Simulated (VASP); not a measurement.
A convergence study with VASP on Ru (hcp): a few settings are varied, all else stays as given below, so the limit is that of these other settings. The cell's lengths are 1 % over those of the tabulated start and one atom is moved, so it is off equilibrium.

```yaml
crystal:
  lattice:
    - [1.36855, -2.37040, 0.00000]
    - [1.36855, 2.37040, 0.00000]
    - [0.00000, 0.00000, 4.32280]
  atoms:
    - { symbol: Ru, position: [0.33333, 0.66667, 0.25000] }
    - { symbol: Ru, position: [0.68881, 0.35547, 0.75000] }
```

These are PBE GGA, VASP's PBE PAW potentials (set 64) (plane waves; VASP) values and carry that method's errors. The last row used: 900 eV cut-off, 13×13×8 Γ-centred mesh, first-order Methfessel-Paxton smearing of 0.10 eV, potentials Ru_sv.

Energies of different potentials or hybrids have different zeros.

| setting | E (eV/atom) | pressure (GPa) | largest force (eV/Å) | plane waves |
|---|---|---|---|---|
| ENCUT = 300, POTCAR Ru_pv | -9.2296 | -6.28 | 0.379 | 341 |
| ENCUT = 400, POTCAR Ru_pv | -9.2220 | -6.43 | 0.379 | 537 |
| ENCUT = 520, POTCAR Ru_pv | -9.2231 | -5.54 | 0.379 | 772 |
| ENCUT = 700, POTCAR Ru_pv | -9.2234 | -5.47 | 0.379 | 1194 |
| ENCUT = 900, POTCAR Ru_pv | -9.2232 | -5.41 | 0.379 | 1743 |
| ENCUT = 300, POTCAR Ru | -9.2397 | -8.39 | 0.367 | 341 |
| ENCUT = 400, POTCAR Ru | -9.2379 | -7.62 | 0.367 | 537 |
| ENCUT = 520, POTCAR Ru | -9.2378 | -7.66 | 0.367 | 772 |
| ENCUT = 700, POTCAR Ru | -9.2380 | -7.59 | 0.367 | 1194 |
| ENCUT = 900, POTCAR Ru | -9.2379 | -7.54 | 0.367 | 1743 |
| ENCUT = 300, POTCAR Ru_sv | -9.2759 | -15.83 | 0.389 | 341 |
| ENCUT = 400, POTCAR Ru_sv | -9.2739 | -7.11 | 0.381 | 537 |
| ENCUT = 520, POTCAR Ru_sv | -9.2683 | -6.12 | 0.378 | 772 |
| ENCUT = 700, POTCAR Ru_sv | -9.2682 | -5.72 | 0.378 | 1194 |
| ENCUT = 900, POTCAR Ru_sv | -9.2681 | -5.60 | 0.379 | 1743 |

Left out are rungs that failed or repeat a setting and relaxations that didn't move; long series are thinned to 24 rows.

The compound is Ru in the hcp structure. The cell was not relaxed at this level, it is distorted from the ideal structure.
